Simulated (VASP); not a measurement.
**VASP 6.6.1 run: SrZrO3**

INCAR

```
SIGMA = 0.02
EDIFF = 1E-7
LWAVE = .FALSE.
LCHARG = .FALSE.
IBRION = -1
LASPH = .TRUE.
PREC = Accurate
GGA = PE
NELM = 120
LREAL = .FALSE.
ISMEAR = -1
NSW = 0
NBANDS = 28
ISIF = 2
ENCUT = 520
```

KPOINTS

```
KPOINTS created by Atomic Simulation Environment
0
Monkhorst-Pack
6 6 6
0 0 0
```

POSCAR

```
Sr Zr O
 1.0000000000000000
     4.1061909189000003    0.0000000000000000    0.0000000000000000
     0.0000000000000000    4.1061909189000003    0.0000000000000000
     0.0000000000000000    0.0000000000000000    4.1669308825000000
 Sr  Zr  O
   1   1   3
Cartesian
  0.0000000000000000  0.0000000000000000  0.0000000000000000
  2.0530954594500002  2.0530954594500002  2.0834654412500000
  2.0530954594500002  2.0530954594500002  0.0000000000000000
  2.0530954594500002  0.0000000000000000  2.0834654412500000
  0.0000000000000000  2.0530954594500002  2.0834654412500000
```

The recommended PBE PAW datasets give the neutral cell 40 valence electrons.

Command

```
mpirun -np 1 vasp_std
```

Q: How does this run end, and what does it give?

A: It converged. Results: gap between bands v and c on the k mesh 3.76 eV; least direct gap on the k mesh 4.19 eV; pressure 5.9 GPa. Band v is the last that the valence electrons fill when counted band by band, and c is the next.

OSZICAR

```
N       E                     dE             d eps       ncg     rms          rms(c)
DAV:   1     0.306046842593E+03    0.30605E+03   -0.22362E+04  1008   0.143E+03
DAV:   2    -0.283839544335E+02   -0.33443E+03   -0.32543E+03  1240   0.362E+02
DAV:   3    -0.481355990060E+02   -0.19752E+02   -0.19685E+02  1572   0.805E+01
DAV:   4    -0.486632504368E+02   -0.52765E+00   -0.52696E+00  1464   0.108E+01
DAV:   5    -0.486702382241E+02   -0.69878E-02   -0.69870E-02  1444   0.115E+00    0.323E+01
DAV:   6    -0.413394537941E+02    0.73308E+01   -0.36709E+01  1276   0.364E+01    0.160E+01
DAV:   7    -0.413095988277E+02    0.29855E-01   -0.24277E+00  1392   0.854E+00    0.108E+01
DAV:   8    -0.413032127746E+02    0.63861E-02   -0.33702E-01  1204   0.436E+00    0.122E+00
DAV:   9    -0.412932747700E+02    0.99380E-02   -0.81577E-02  1424   0.161E+00    0.671E-01
DAV:  10    -0.412943082973E+02   -0.10335E-02   -0.11380E-02  1436   0.795E-01    0.240E-01
DAV:  11    -0.412942880057E+02    0.20292E-04   -0.81156E-04  1284   0.215E-01    0.548E-02
DAV:  12    -0.412943461512E+02   -0.58146E-04   -0.10406E-04  1324   0.739E-02    0.288E-02
DAV:  13    -0.412943494572E+02   -0.33060E-05   -0.94104E-06  1400   0.223E-02    0.133E-02
DAV:  14    -0.412943488999E+02    0.55727E-06   -0.12845E-06  1444   0.780E-03    0.592E-03
DAV:  15    -0.412943485557E+02    0.34424E-06   -0.47784E-07  1288   0.457E-03    0.996E-04
DAV:  16    -0.412943485357E+02    0.20006E-07   -0.44383E-08   916   0.132E-03
   1 F= -.41294349E+02 E0= -.41294349E+02  d E =-.651390E-14
```

The shifted mesh misses Γ, so a band edge there is missed.

On sound settings PBE gives a gap of 3.35 eV on its mesh and a pressure of 5.9 GPa for the intended cell.

The VASP run behind this (5 atoms in its input) took 21 s of wall time on one MPI rank of Intel Xeon Platinum 8488C. The host was shared with other jobs, which can slow a run.
